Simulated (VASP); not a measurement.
OSZICAR of a VASP run on GeSi₆₃:

**OSZICAR**
```
       N       E                     dE             d eps       ncg     rms          rms(c)
DAV:   1     0.113099813175E+04    0.11310E+04   -0.95021E+04   320   0.113E+03
DAV:   2    -0.210240524248E+03   -0.13412E+04   -0.12761E+04   424   0.202E+02
DAV:   3    -0.351212001859E+03   -0.14097E+03   -0.13534E+03   400   0.593E+01
DAV:   4    -0.355534656247E+03   -0.43227E+01   -0.42950E+01   360   0.124E+01
DAV:   5    -0.355662339712E+03   -0.12768E+00   -0.12718E+00   384   0.227E+00    0.270E+01
RMM:   6    -0.352357221015E+03    0.33051E+01   -0.16249E+00   320   0.213E+00    0.164E+01
RMM:   7    -0.350560610305E+03    0.17966E+01   -0.52080E+00   320   0.389E+00    0.892E-01
RMM:   8    -0.350628474451E+03   -0.67864E-01   -0.46661E-01   320   0.139E+00    0.498E-01
RMM:   9    -0.350647654973E+03   -0.19181E-01   -0.12573E-01   320   0.662E-01    0.532E-01
RMM:  10    -0.350649222043E+03   -0.15671E-02   -0.16678E-02   323   0.279E-01    0.647E-01
RMM:  11    -0.350653905930E+03   -0.46839E-02   -0.11992E-02   320   0.221E-01    0.642E-01
RMM:  12    -0.350654227766E+03   -0.32184E-03   -0.22178E-03   320   0.104E-01    0.548E-01
RMM:  13    -0.350654454770E+03   -0.22700E-03   -0.54632E-04   334   0.513E-02    0.457E-01
RMM:  14    -0.350654524153E+03   -0.69383E-04   -0.11476E-04   307   0.224E-02    0.302E-01
RMM:  15    -0.350654545954E+03   -0.21801E-04   -0.28351E-05   211   0.121E-02    0.212E-01
RMM:  16    -0.350654543198E+03    0.27565E-05   -0.16820E-05   204   0.807E-03
   1 F= -.35065454E+03 E0= -.35061695E+03  d E =-.350655E+03
       N       E                     dE             d eps       ncg     rms          rms(c)
DAV:   1    -0.350787648644E+03   -0.13310E+00   -0.37879E+00   344   0.344E+00    0.871E-01
RMM:   2    -0.350809123968E+03   -0.21475E-01   -0.23886E-01   320   0.995E-01    0.349E-01
RMM:   3    -0.350811308799E+03   -0.21848E-02   -0.36166E-02   323   0.439E-01    0.152E-01
RMM:   4    -0.350811737919E+03   -0.42912E-03   -0.71852E-03   341   0.194E-01    0.791E-02
RMM:   5    -0.350811824320E+03   -0.86401E-04   -0.12082E-03   340   0.786E-02    0.233E-02
RMM:   6    -0.350811854260E+03   -0.29940E-04   -0.29970E-04   333   0.370E-02    0.120E-02
RMM:   7    -0.350811857094E+03   -0.28335E-05   -0.44613E-05   242   0.144E-02
   2 F= -.35081186E+03 E0= -.35077526E+03  d E =-.157314E+00
       N       E                     dE             d eps       ncg     rms          rms(c)
DAV:   1    -0.350813661479E+03   -0.18072E-02   -0.69035E-02   368   0.468E-01    0.117E-01
RMM:   2    -0.350814038210E+03   -0.37673E-03   -0.41766E-03   320   0.134E-01    0.464E-02
RMM:   3    -0.350814079387E+03   -0.41177E-04   -0.63787E-04   323   0.593E-02    0.195E-02
RMM:   4    -0.350814087176E+03   -0.77884E-05   -0.12081E-04   320   0.260E-02    0.103E-02
RMM:   5    -0.350814088522E+03   -0.13461E-05   -0.20032E-05   201   0.108E-02
   3 F= -.35081409E+03 E0= -.35077765E+03  d E =-.159545E+00
       N       E                     dE             d eps       ncg     rms          rms(c)
DAV:   1    -0.350828198034E+03   -0.14111E-01   -0.27741E-01   344   0.986E-01    0.293E-01
RMM:   2    -0.350829110854E+03   -0.91282E-03   -0.16871E-02   320   0.280E-01    0.110E-01
RMM:   3    -0.350829237812E+03   -0.12696E-03   -0.26822E-03   323   0.124E-01    0.444E-02
RMM:   4    -0.350829267271E+03   -0.29459E-04   -0.46953E-04   334   0.547E-02    0.234E-02
RMM:   5    -0.350829274880E+03   -0.76092E-05   -0.93499E-05   311   0.238E-02
   4 F= -.35082927E+03 E0= -.35079472E+03  d E =-.151864E-01
       N       E                     dE             d eps       ncg     rms          rms(c)
DAV:   1    -0.350831491670E+03   -0.22244E-02   -0.11204E-01   360   0.624E-01    0.182E-01
RMM:   2    -0.350831887419E+03   -0.39575E-03   -0.67717E-03   320   0.178E-01    0.692E-02
RMM:   3    -0.350831942728E+03   -0.55309E-04   -0.10942E-03   323   0.798E-02    0.286E-02
RMM:   4    -0.350831956194E+03   -0.13466E-04   -0.19556E-04   333   0.352E-02    0.152E-02
RMM:   5    -0.350831959438E+03   -0.32439E-05   -0.38581E-05   240   0.154E-02
   5 F= -.35083196E+03 E0= -.35079885E+03  d E =-.178709E-01
       N       E                     dE             d eps       ncg     rms          rms(c)
DAV:   1    -0.350840334331E+03   -0.83781E-02   -0.14004E-01   344   0.720E-01    0.310E-01
RMM:   2    -0.350839092172E+03    0.12422E-02   -0.73630E-03   320   0.192E-01    0.118E-01
RMM:   3    -0.350838942241E+03    0.14993E-03   -0.17367E-03   321   0.899E-02    0.317E-02
RMM:   4    -0.350838955414E+03   -0.13173E-04   -0.22599E-04   324   0.386E-02    0.202E-02
RMM:   5    -0.350838960882E+03   -0.54681E-05   -0.63523E-05   290   0.199E-02
   6 F= -.35083896E+03 E0= -.35081157E+03  d E =-.700144E-02
       N       E                     dE             d eps       ncg     rms          rms(c)
DAV:   1    -0.350844451696E+03   -0.54963E-02   -0.45102E-01   344   0.129E+00    0.446E-01
RMM:   2    -0.350843965805E+03    0.48589E-03   -0.23289E-02   320   0.343E-01    0.195E-01
RMM:   3    -0.350843561808E+03    0.40400E-03   -0.48928E-03   322   0.160E-01    0.575E-02
RMM:   4    -0.350843611800E+03   -0.49993E-04   -0.72423E-04   331   0.689E-02    0.369E-02
RMM:   5    -0.350843624080E+03   -0.12280E-04   -0.16468E-04   331   0.327E-02    0.152E-02
RMM:   6    -0.350843626679E+03   -0.25985E-05   -0.39083E-05   242   0.151E-02
   7 F= -.35084363E+03 E0= -.35082784E+03  d E =-.116672E-01
       N       E                     dE             d eps       ncg     rms          rms(c)
DAV:   1    -0.350843840445E+03   -0.21637E-03   -0.20589E-02   360   0.275E-01    0.911E-02
RMM:   2    -0.350843840695E+03   -0.24980E-06   -0.10386E-03   320   0.720E-02    0.371E-02
RMM:   3    -0.350843835158E+03    0.55376E-05   -0.18618E-04   322   0.326E-02    0.117E-02
RMM:   4    -0.350843836828E+03   -0.16699E-05   -0.28284E-05   207   0.140E-02
   8 F= -.35084384E+03 E0= -.35082568E+03  d E =-.118774E-01
       N       E                     dE             d eps       ncg     rms          rms(c)
DAV:   1    -0.350849530388E+03   -0.56952E-02   -0.11881E-01   344   0.638E-01    0.237E-01
RMM:   2    -0.350849009093E+03    0.52130E-03   -0.50822E-03   320   0.161E-01    0.110E-01
RMM:   3    -0.350848797924E+03    0.21117E-03   -0.13277E-03   320   0.772E-02    0.235E-02
RMM:   4    -0.350848807965E+03   -0.10041E-04   -0.14914E-04   325   0.313E-02    0.169E-02
RMM:   5    -0.350848811153E+03   -0.31876E-05   -0.35061E-05   228   0.153E-02
   9 F= -.35084881E+03 E0= -.35083813E+03  d E =-.497433E-02
       N       E                     dE             d eps       ncg     rms          rms(c)
DAV:   1    -0.350850102278E+03   -0.12943E-02   -0.63482E-02   344   0.470E-01    0.140E-01
RMM:   2    -0.350850174170E+03   -0.71891E-04   -0.28910E-03   320   0.119E-01    0.671E-02
RMM:   3    -0.350850125708E+03    0.48462E-04   -0.53262E-04   321   0.552E-02    0.190E-02
RMM:   4    -0.350850133085E+03   -0.73769E-05   -0.82974E-05   321   0.235E-02
  10 F= -.35085013E+03 E0= -.35084401E+03  d E =-.629626E-02
       N       E                     dE             d eps       ncg     rms          rms(c)
DAV:   1    -0.350854491161E+03   -0.43655E-02   -0.98495E-02   344   0.555E-01    0.177E-01
RMM:   2    -0.350854624952E+03   -0.13379E-03   -0.40638E-03   320   0.143E-01    0.830E-02
RMM:   3    -0.350854536682E+03    0.88271E-04   -0.71315E-04   320   0.653E-02    0.219E-02
RMM:   4    -0.350854546687E+03   -0.10005E-04   -0.11378E-04   324   0.276E-02    0.152E-02
RMM:   5    -0.350854548954E+03   -0.22670E-05   -0.21494E-05   209   0.119E-02
  11 F= -.35085455E+03 E0= -.35085097E+03  d E =-.441587E-02
       N       E                     dE             d eps       ncg     rms          rms(c)
DAV:   1    -0.350855072228E+03   -0.52554E-03   -0.23493E-02   352   0.275E-01    0.809E-02
RMM:   2    -0.350855138891E+03   -0.66663E-04   -0.10387E-03   320   0.717E-02    0.373E-02
RMM:   3    -0.350855129394E+03    0.94964E-05   -0.16101E-04   320   0.326E-02    0.118E-02
RMM:   4    -0.350855131464E+03   -0.20695E-05   -0.28791E-05   204   0.142E-02
  12 F= -.35085513E+03 E0= -.35085244E+03  d E =-.499838E-02
       N       E                     dE             d eps       ncg     rms          rms(c)
DAV:   1    -0.350856631417E+03   -0.15020E-02   -0.24764E-02   352   0.293E-01    0.807E-02
RMM:   2    -0.350856735882E+03   -0.10447E-03   -0.12398E-03   320   0.781E-02    0.343E-02
RMM:   3    -0.350856740220E+03   -0.43377E-05   -0.18304E-04   323   0.350E-02    0.133E-02
RMM:   4    -0.350856741603E+03   -0.13826E-05   -0.32169E-05   223   0.155E-02
  13 F= -.35085674E+03 E0= -.35085295E+03  d E =-.161014E-02
       N       E                     dE             d eps       ncg     rms          rms(c)
DAV:   1    -0.350857030281E+03   -0.29006E-03   -0.10480E-02   368   0.189E-01    0.539E-02
RMM:   2    -0.350857070444E+03   -0.40163E-04   -0.51074E-04   320   0.508E-02    0.231E-02
RMM:   3    -0.350857070747E+03   -0.30335E-06   -0.78344E-05   323   0.228E-02    0.894E-03
RMM:   4    -0.350857071374E+03   -0.62716E-06   -0.13731E-05   186   0.101E-02
  14 F= -.35085707E+03 E0= -.35085239E+03  d E =-.193991E-02
```

Question: Which electronic solver shows in the log?

Answer: It is blocked Davidson (ALGO = Normal, or the opening steps of other solvers) and then RMM-DIIS (ALGO = Fast or VeryFast). The INCAR had ALGO = Fast.

Question: Can the final energy be trusted as converged?

Answer: The calculation finished and met its thresholds. It stopped with EDIFF = 1E-5, NELM = 100, NSW = 60 and EDIFFG = -0.03 after 14 ionic steps (PBE GGA, plane waves, VASP's PBE PAW potentials (set 64)). The cell is charged, with a uniform compensating background. The supercell is sampled at Γ alone, which is coarse: total energies, pressure and levels can be off, energies of defects by several tenths of an eV.

The cell is a supercell with a defect, built from Si (diamond): Ge_Si, charge +2. Ge has as many valence electrons as Si, so the two missing electrons leave holes at the top of the host's valence band, not in a defect level: the energy isn't that of a true +2 state of the defect. The run is not spin-polarised, so no state with unpaired spins was tried.
